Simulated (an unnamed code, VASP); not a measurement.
# Cross-check of Si3Ge (alloy, x = 0.25, one random ordering in a cell of 16 atoms (invented)) between VASP and the unnamed code, part 2 of 2

Wanted: the spread between two codes on one cell, functional and k mesh. The cell is generated by rule, not measured, and may not be a known phase. The cell is taken from a series of runs on this material, whose earlier steps may have relaxed, scaled, displaced or heated it; both programs get it as it stands.

VASP 6.6.1 and the unnamed code.

So far: Starting point; the unnamed code: relaxation of cell and atoms, r2SCAN.

**3. VASP: relaxation of cell and atoms, r2SCAN**

Level of this step: r2SCAN; plane waves and PAW (Si, Ge_d); invented cell (VASP).

The same cell, functional and mesh now go to VASP, with its own data sets.

Lines of VASP's logs that name or quote its potential files are left out.

File INCAR:

```
SYSTEM = Si3Ge
PREC = Accurate
ENCUT = 550
EDIFF = 1E-07
NELM = 120
ISMEAR = 0
SIGMA = 0.01
LREAL = .FALSE.
ALGO = Normal
METAGGA = R2SCAN
LASPH = .TRUE.
NBANDS = 68
LORBIT = 11
LWAVE = .FALSE.
LCHARG = .FALSE.
ISIF = 3
IBRION = 2
NSW = 80
EDIFFG = -0.005
GGA_COMPAT = .FALSE.
NELMIN = 4
EFERMI = MIDGAP
LMIXTAU = .TRUE.
KPAR = 4
```

File POSCAR:

```
Si3Ge
1.0
    6.7273800000     -3.8847240000      0.0006980000
    6.7273800000      3.8847240000      0.0006980000
   -4.4842610000      0.0000000000      6.3435370000
Si Ge
12 4
Direct
    0.1224425492      0.0025902766      0.9400908716
    0.1261928214      0.4960685191      0.4362416679
    0.6262425231      0.4961169338      0.9363093638
    0.6262532012      0.0014521857      0.9362594341
    0.6224231740      0.0025476050      0.4400271127
    0.6251850822      0.4998956150      0.4373701444
    0.9985478668      0.3737468513      0.0637407235
    0.9974097759      0.8775575033      0.0599092860
    0.9974524474      0.3775768784      0.5599730449
    0.5038831186      0.3737575293      0.0636907938
    0.5001044374      0.3748149703      0.5626300132
    0.5039315334      0.8738072310      0.5637584897
    0.1250615471      0.4999391446      0.9373651875
    0.1263625421      0.0015531605      0.4361241552
    0.9984468920      0.8736375104      0.5638760024
    0.5000609080      0.8749385054      0.0626349701
```

File KPOINTS:

```
Automatic mesh
0
Gamma
4 4 4
0 0 0
```

PAW data sets: Si and Ge_d (PBE family, release 64).

Started as:

```sh
$ mpirun -np 4 vasp_std
```

Numbers of over 12 decimals in the logs are rounded to 6 here.

Output:

```text
[banner, memory and clock lines left out]
running    4 mpi-ranks, on    1 nodes
 distrk:  each k-point on    1 cores,    4 groups
 distr:  one band on    1 cores,    1 groups

 POSCAR found type information on POSCAR SiGe
 POSCAR found :  2 types and      16 ions
|                                                                             |
|               ----> ADVICE to this user running VASP <----                  |
|                                                                             |
|     You enforced a specific xc type in the INCAR file but a different       |
|     [... a line on the potential file left out ...]
|     I HOPE YOU KNOW WHAT YOU ARE DOING!                                     |
|                                                                             |

 LDA part: xc-table for (None), standard interpolation
 POSCAR, INCAR and KPOINTS ok, starting setup
 FFT: planning ... GRIDC
 FFT: planning ... GRID_SOFT
 FFT: planning ... GRID
 WAVECAR not read
 entering main loop
       N       E                     dE             d eps       ncg     rms          rms(c)
DAV:   1     0.991976346603E+03    0.99198E+03   -0.45789E+04  4432   0.268E+03
DAV:   2     0.453120299185E+02   -0.94666E+03   -0.89539E+03  3264   0.865E+02
DAV:   3    -0.157173116197E+03   -0.20249E+03   -0.19410E+03  3712   0.202E+02
DAV:   4    -0.172494055796E+03   -0.15321E+02   -0.15149E+02  3980   0.639E+01
DAV:   5    -0.172979534049E+03   -0.48548E+00   -0.48386E+00  4024   0.119E+01    0.154E+01
DAV:   6    -0.164732517154E+03    0.82470E+01   -0.14261E+00  3776   0.809E+00    0.101E+01
DAV:   7    -0.155682208259E+03    0.90503E+01   -0.18564E+00  3816   0.759E+00    0.122E+00
DAV:   8    -0.159952517314E+03   -0.42703E+01   -0.17129E+00  3600   0.602E+00    0.534E-01
DAV:   9    -0.160500214279E+03   -0.54770E+00   -0.22998E-01  3912   0.189E+00    0.608E-01
DAV:  10    -0.160606125806E+03   -0.10591E+00   -0.11964E-01  3480   0.151E+00    0.541E-01
DAV:  11    -0.160506315375E+03    0.99810E-01   -0.26422E-02  3688   0.840E-01    0.408E-01
DAV:  12    -0.160619158960E+03   -0.11284E+00   -0.40218E-02  3816   0.837E-01    0.155E-01
DAV:  13    -0.160628634096E+03   -0.94751E-02   -0.70427E-03  3872   0.399E-01    0.135E-01
DAV:  14    -0.160628646108E+03   -0.12011E-04   -0.25903E-04  4064   0.970E-02    0.140E-01
[...]
DAV:  19    -0.160634006420E+03   -0.83911E-04   -0.61243E-05  3556   0.456E-02    0.579E-02
DAV:  20    -0.160634070732E+03   -0.64313E-04   -0.56408E-05  3472   0.369E-02    0.420E-02
DAV:  21    -0.160634077113E+03   -0.63805E-05   -0.21136E-05  3976   0.207E-02    0.307E-02
DAV:  22    -0.160634089462E+03   -0.12349E-04   -0.89065E-06  3512   0.137E-02    0.244E-02
DAV:  23    -0.160634087483E+03    0.19784E-05   -0.13305E-06  3712   0.542E-03    0.207E-02
DAV:  24    -0.160634091140E+03   -0.36567E-05   -0.10881E-06  3096   0.650E-03    0.163E-02
DAV:  25    -0.160634092901E+03   -0.17613E-05   -0.45681E-07  3568   0.418E-03    0.119E-02
DAV:  26    -0.160634092863E+03    0.38388E-07   -0.67738E-08  1944   0.192E-03
   1 F= -.16063409E+03 E0= -.16063409E+03  d E =-.160634E+03
[...]
2 F= -.16063419E+03 E0= -.16063419E+03  d E =-.998045E-04
[...]
3 F= -.16063433E+03 E0= -.16063433E+03  d E =-.232429E-03
 curvature:  -0.29 expect dE=-0.204E-04 dE for cont linesearch -0.512E-07
 trial: gam= 0.06134 g(F)=  0.570E-04 g(S)=  0.126E-04 ort = 0.127E-04 (trialstep = 0.910E+00)
 search vector abs. value=  0.746E-04
 bond charge predicted
       N       E                     dE             d eps       ncg     rms          rms(c)
DAV:   1    -0.160634369434E+03   -0.44148E-04   -0.26668E-03  4256   0.249E-01    0.277E-02
DAV:   2    -0.160634364547E+03    0.48869E-05   -0.12066E-04  4472   0.679E-02    0.148E-02
DAV:   3    -0.160634358546E+03    0.60015E-05   -0.11603E-05  4232   0.208E-02    0.454E-03
DAV:   4    -0.160634358705E+03   -0.15918E-06   -0.31300E-06  3600   0.958E-03    0.232E-03
DAV:   5    -0.160634358430E+03    0.27533E-06   -0.98623E-07  3128   0.439E-03    0.136E-03
DAV:   6    -0.160634358798E+03   -0.36795E-06   -0.75098E-07  3052   0.394E-03    0.640E-04
DAV:   7    -0.160634359110E+03   -0.31221E-06   -0.24712E-07  3008   0.238E-03    0.226E-04
DAV:   8    -0.160634359202E+03   -0.91688E-07   -0.45380E-08  1940   0.125E-03
   4 F= -.16063436E+03 E0= -.16063436E+03  d E =-.339103E-04
 trial-energy change:   -0.000034  1 .order   -0.000038   -0.000064   -0.000013
 step:   1.1365(harm=  1.1365)  dis= 0.00057  next Energy=  -160.634365 (dE=-0.400E-04)
 reached required accuracy - stopping structural energy minimisation
```

OUTCAR, selected parts (step 3):

```text
ion  position               nearest neighbor table
   1  0.122  0.003  0.940-   8 2.35   7 2.35  15 2.39  16 2.40
   2  0.126  0.496  0.436-   9 2.35   7 2.36  11 2.37  15 2.40
   3  0.626  0.496  0.936-  10 2.36   7 2.36  11 2.37  16 2.40
   4  0.626  0.001  0.936-   8 2.35  10 2.36  12 2.36  16 2.40
   5  0.622  0.003  0.440-  12 2.35  11 2.36  15 2.39  16 2.39
   6  0.625  0.500  0.437-   9 2.36  10 2.37  12 2.37  11 2.38
   7  0.999  0.374  0.064-   1 2.35   3 2.36   2 2.36  13 2.40
   8  0.997  0.878  0.060-   1 2.35   4 2.35  14 2.39  13 2.40
   9  0.997  0.378  0.560-   2 2.35   6 2.36  14 2.39  13 2.39
  10  0.504  0.374  0.064-   3 2.36   4 2.36   6 2.37  13 2.40
  11  0.500  0.375  0.563-   5 2.36   3 2.37   2 2.37   6 2.38
  12  0.504  0.874  0.564-   5 2.35   4 2.36   6 2.37  14 2.40
  13  0.125  0.500  0.937-   9 2.39   8 2.40  10 2.40   7 2.40
  14  0.126  0.002  0.436-   9 2.39   8 2.39  12 2.40  15 2.43
  15  0.998  0.874  0.564-   5 2.39   1 2.39   2 2.40  14 2.43
  16  0.500  0.875  0.063-   5 2.39   1 2.40   3 2.40   4 2.40

  LATTYP: Found a base centered monoclinic cell.
 ALAT       =    13.4547600724
 B/A-ratio  =     0.5774497619
 C/A-ratio  =     0.5773767497
 COS(beta)  =    -0.5771542297

 Subroutine GETGRP returns: Found  2 space group operations
 (whereof  2 operations were pure point group operations)

The static configuration has the point symmetry C_2 .

 Found     24 irreducible k-points:

   k-points           NKPTS =     24   k-points in BZ     NKDIM =     24   number of bands    NBANDS=     68

   dimension x,y,z NGX =    60 NGY =   60 NGZ =   60
   dimension x,y,z NGXF=   120 NGYF=  120 NGZF=  120

   ENCUT  =  550.0 eV  40.42 Ry    6.36 a.u.  14.85 14.85 14.86*2*pi/ulx,y,z

   NELECT =     104.0000    total number of electrons

 k-points in reciprocal lattice and weights: Automatic mesh
   0.00000000  0.00000000  0.00000000       0.016
   0.25000000 -0.00000000  0.00000000       0.062
   0.50000000 -0.00000000  0.00000000       0.031
   0.25000000  0.25000000  0.00000000       0.031
   0.50000000  0.25000000 -0.00000000       0.062
  -0.25000000  0.25000000  0.00000000       0.031
   0.50000000  0.50000000  0.00000000       0.016
   0.00000000  0.00000000  0.25000000       0.031
   0.25000000 -0.00000000  0.25000000       0.062
[...]
-0.25000000  0.25000000  0.50000000       0.031
   0.50000000  0.50000000  0.50000000       0.016

 average (electrostatic) potential at core
       1 -86.6563       2 -86.6583       3 -86.6796       4 -86.6565       5 -86.6797
       6 -86.6591       7 -86.6565       8 -86.6563       9 -86.6797      10 -86.6796
      11 -86.6591      12 -86.6583      13 -78.2842      14 -78.2714      15 -78.2714
      16 -78.2842

 E-fermi :   5.8163

 k-point     1 :       0.0000    0.0000    0.0000
  band No.  band energies     occupation
    ...
     48       4.2464      2.00000
     49       4.2550      2.00000
     50       5.4593      2.00000
     51       5.4664      2.00000
     52       5.4766      2.00000
     53       6.1561      0.00000
     54       6.1662      0.00000
     55       6.3535      0.00000
     56       6.3703      0.00000
     57       6.5545      0.00000
    ...

 k-point     2 :       0.2500   -0.0000    0.0000
  band No.  band energies     occupation
    ...
     48       3.7997      2.00000
     49       4.2640      2.00000
     50       4.2727      2.00000
     51       5.1592      2.00000
     52       5.1624      2.00000
     53       6.4545      0.00000
     54       6.5474      0.00000
     55       6.6726      0.00000
     56       7.0381      0.00000
     57       7.5981      0.00000
    ...

 k-point     3 :       0.5000   -0.0000    0.0000
  band No.  band energies     occupation
    ...
     48       3.2142      2.00000
     49       4.5493      2.00000
     50       4.5510      2.00000
     51       4.7142      2.00000
     52       4.7175      2.00000
     53       6.9755      0.00000
     54       7.0454      0.00000
     55       7.1741      0.00000
     56       7.1869      0.00000
     57       7.3673      0.00000
    ...

  Total        0.0097663      0.0078064      0.0123549      0.0000000      0.0000000      0.0000268
  in kB        0.0472474      0.0377659      0.0597706      0.0000000      0.0000000      0.0001296
  external PRESSURE =       0.0482613 kB  Pullay stress =       0.0000000 kB

  energy-cutoff  :      550.00
  volume of cell :      331.18
      direct lattice vectors                 reciprocal lattice vectors
     6.724570349 -3.883052349  0.000678490     0.074348890 -0.128764682  0.052556103
     6.724570349  3.883052349  0.000678490     0.074348890  0.128764682  0.052556103
    -4.482406466  0.000000000  6.341070320    -0.000015911  0.000000000  0.157690836

 POSITION                                       TOTAL-FORCE (eV/Angst)
 -----------------------------------------------------------------------------------
     -3.37347     -0.46465      5.96194         0.000189      0.000276      0.002076
      2.22862      1.43548      2.76633        -0.000468     -0.001493     -0.000326
      3.35005     -0.50603      5.93763        -0.001055     -0.000515     -0.000588
      0.02526     -2.42613      5.93698         0.002183      0.000871     -0.000959
      2.22985     -2.40620      2.79131        -0.000433      0.001364      0.001963
      5.60522     -0.48649      2.77414        -0.000598      0.000150     -0.000564
      8.94147     -2.42613      0.40545        -0.002183      0.000871      0.000959
     12.34021     -0.46465      0.38049        -0.000189      0.000276     -0.002076
      6.73688     -2.40620      3.55112         0.000433      0.001364     -0.001963
      5.61669     -0.50603      0.40479         0.001055     -0.000515      0.000588
      3.36152     -0.48649      3.56829         0.000598      0.000150      0.000564
      6.73811      1.43548      3.57610         0.000468     -0.001493      0.000326
      0.00097      1.45567      5.94420        -0.001613     -0.000565     -0.001237
     -1.09401     -0.48469      2.76515         0.001258     -0.000087     -0.001535
     10.06075     -0.48469      3.57728        -0.001258     -0.000087      0.001535
      8.96576      1.45567      0.39823         0.001613     -0.000565      0.001237
 -----------------------------------------------------------------------------------
    total drift:                               -0.000005      0.001022     -0.001291

  FREE ENERGIE OF THE ION-ELECTRON SYSTEM (eV)
  ---------------------------------------------------
  free  energy   TOTEN  =      -160.6343592017 eV

  energy  without entropy=     -160.6343592017  energy(sigma->0) =     -160.63435920

 reached required accuracy - stopping structural energy minimisation

 total charge
# of ion       s       p       d       tot
------------------------------------------
    1        0.749   0.944   0.000   1.693
    2        0.746   0.946   0.000   1.693
    3        0.746   0.944   0.000   1.690
    4        0.747   0.947   0.000   1.693
    5        0.749   0.942   0.000   1.690
    6        0.744   0.949   0.000   1.693
    7        0.747   0.947   0.000   1.693
    8        0.749   0.944   0.000   1.693
    9        0.749   0.942   0.000   1.690
   10        0.746   0.944   0.000   1.690
   11        0.744   0.949   0.000   1.693
   12        0.746   0.946   0.000   1.693
   13        1.087   1.383  10.027  12.497
   14        1.090   1.378  10.028  12.497
   15        1.090   1.378  10.028  12.497
   16        1.087   1.383  10.027  12.497
--------------------------------------------------
tot         13.317  16.867  40.110  70.294

[... 3 further parts left out ...]
```

CONTCAR:

```
Si3Ge
   1.00000000000000
     6.7245703486558828   -3.8830523489194055    0.0006784901818079
     6.7245703486558828    3.8830523489194055    0.0006784901818079
    -4.4824064657188289    0.0000000000000000    6.3410703196064837
  Si              Ge
    12     4
Direct
     0.1223529849631935    0.0026914740627019    0.9401967603907315
     0.1262440026079868    0.4959221977095876    0.4361891812120801
     0.6262902529854429    0.4959723004203644    0.9362572051206376
     0.6263029493983611    0.0015021324190239    0.9362064874910636
     0.6223212087942126    0.0026534136132305    0.4401287792724356
     0.6251831689479583    0.4998965295055917    0.4373674913221740
     0.9984979200809821    0.3736971031016380    0.0637936701089352
     0.9973085784373041    0.8776470675368055    0.0598033972092674
     0.9973466387867668    0.3776788436057846    0.5598713783275633
     0.5040277519796399    0.3737097994145543    0.0637429524793613
     0.5001035228944055    0.3748168835520407    0.5626326662778247
     0.5040778547904115    0.8737560497920105    0.5638109763879187
     0.1250369440614397    0.4999155597400954    0.9373453329557293
     0.1263980783380160    0.0015759826260296    0.4360563166178631
     0.9984240698739694    0.8736019741619830    0.5639438409821357
     0.5000844928599054    0.8749631084385664    0.0626548246442696
```

The run keeps the 2 symmetry operations of its start, so it cannot find a distortion of lower symmetry.

**4. Differences**

Known differences besides the potentials themselves: VASP keeps PBE cores, the unnamed code makes them for the functional; fixed occupations in the unnamed code, narrow Gaussian smearing in VASP; the cutoff is 500 eV in the unnamed code and 550 eV in VASP; the unnamed code adds a Pulay correction to the stress that steers its cell, VASP none. Total energies have different zeros and are not compared.

Both answers:

```tsv
quantity	unnamed code	VASP	difference
volume (Å³)	331.59	331.18	+0.12 %
edge a after relaxation, in the typed setting (Å)	7.768	7.765	+0.04 %
```

**5. What came out**

| Item | Value |
| --- | --- |
| difference in volume (relaxation of cell and atoms, r2SCAN) | 0.12 % |

The difference in volume is 0.12 % (relaxation of cell and atoms, r2SCAN), within the 1.2 % picked in this series as the mark of a large difference, as far as the stopping tolerances let one tell. Such differences can come from data sets, numerical settings and the points named under the comparisons, not from the functional's error against experiment.

[Lines on the potential files, build, host, timing and source positions are cut from VASP's logs without a mark.]

[Logs are printed without paths, hosts, clocks, repeated set-up lines and the standing remarks that a program may print on its own settings, such as how far it seeks lower states.]

[Hosts, paths, dates, database ids (printed as entryN), source tags and the programs' standing remarks are cut or masked in the printed files.]

[VASP runs that did not converge can be left out without a line of their own.]
